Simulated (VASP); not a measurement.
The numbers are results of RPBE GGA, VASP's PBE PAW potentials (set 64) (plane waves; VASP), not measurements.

VASP ran on this input.

INCAR:
```
SYSTEM  =  EuS
PREC  =  Accurate; ENCUT  =  520; LREAL  =  .FALSE.
LASPH  =  .TRUE.
EDIFF  =  1E-7; NELM  =  100; ALGO  =  Normal
LMAXMIX  =  6
ISMEAR  =  0; SIGMA  =  0.05
GGA  =  RP
ISIF  =  2
LWAVE  =  .FALSE.; LCHARG  =  .FALSE.
```

File KPOINTS:
```
Automatic mesh
0
Gamma
8 8 8
0 0 0
```

POSCAR:
```
EuS
1.0
  0.0000000000   3.0069884339   3.0069884339
  3.0069884339   0.0000000000   3.0069884339
  3.0069884339   3.0069884339   0.0000000000
Eu S
1 1
Cartesian
  0.0000000000   0.0000000000   0.0000000000
  3.0069884339   3.0069884339   3.0069884339
```

POTCAR, in this order: Eu_2 S (PBE.64 set). Program: vasp_std.

The run wrote:

**OSZICAR**
```
       N       E                     dE             d eps       ncg     rms          rms(c)
DAV:   1     0.698162963285E+02    0.69816E+02   -0.59039E+03   670   0.111E+03
DAV:   2    -0.352853094929E+01   -0.73345E+02   -0.69456E+02   948   0.285E+02
DAV:   3    -0.101354652646E+02   -0.66069E+01   -0.65201E+01  1030   0.653E+01
DAV:   4    -0.102519303397E+02   -0.11647E+00   -0.11624E+00  1060   0.755E+00
DAV:   5    -0.102536210892E+02   -0.16907E-02   -0.16903E-02  1072   0.828E-01    0.119E+01
DAV:   6    -0.993466859574E+01    0.31895E+00   -0.96616E-01  1020   0.571E+00    0.857E+00
DAV:   7    -0.996087042619E+01   -0.26202E-01   -0.19216E-01  1100   0.295E+00    0.326E+00
DAV:   8    -0.997222374765E+01   -0.11353E-01   -0.24596E-02   833   0.112E+00    0.138E-01
DAV:   9    -0.997340076693E+01   -0.11770E-02   -0.17299E-03   904   0.422E-01    0.172E-01
DAV:  10    -0.997428603830E+01   -0.88527E-03   -0.18266E-03   807   0.288E-01    0.105E-01
DAV:  11    -0.997425969654E+01    0.26342E-04   -0.31113E-04   917   0.124E-01    0.155E-02
DAV:  12    -0.997426291889E+01   -0.32223E-05   -0.13998E-05   979   0.326E-02    0.751E-03
DAV:  13    -0.997426330909E+01   -0.39020E-06   -0.11292E-06   920   0.888E-03    0.381E-03
DAV:  14    -0.997426352698E+01   -0.21789E-06   -0.58207E-07  1076   0.505E-03    0.820E-04
DAV:  15    -0.997426351326E+01    0.13714E-07   -0.26456E-08   547   0.139E-03
   1 F= -.99742635E+01 E0= -.99742635E+01  d E =-.346660E-11
```

**OUTCAR**
```
------------------------ aborting loop because EDIFF is reached ----------------------------------------
  FORCE on cell =-STRESS in cart. coord.  units (eV):
  Direction    XX          YY          ZZ          XY          YZ          ZX
  --------------------------------------------------------------------------------------
  Total       -0.4820815     -0.4820815     -0.4820815      0.0000000      0.0000000     -0.0000000
  in kB      -14.2038404    -14.2038404    -14.2038404      0.0000000      0.0000000     -0.0000000
  external PRESSURE =     -14.2038404 kB  Pullay stress =       0.0000000 kB
  volume of cell :       54.38
      direct lattice vectors                 reciprocal lattice vectors
     0.000000000  3.006988434  3.006988434    -0.166279323  0.166279323  0.166279323
     3.006988434  0.000000000  3.006988434     0.166279323 -0.166279323  0.166279323
     3.006988434  3.006988434  0.000000000     0.166279323  0.166279323 -0.166279323
  FREE ENERGIE OF THE ION-ELECTRON SYSTEM (eV)
  ---------------------------------------------------
  free  energy   TOTEN  =        -9.9742635133 eV

  energy  without entropy=       -9.9742635133  energy(sigma->0) =       -9.97426351
```
(Selected blocks of OUTCAR.)

The 4f electrons are frozen in the core of the lanthanide potential, so 4f levels, which can set the real gap, and their magnetism are missing.

The compound is EuS in the rock salt structure. This cell is one point of a volume scan, at 1.03 of the reference volume.
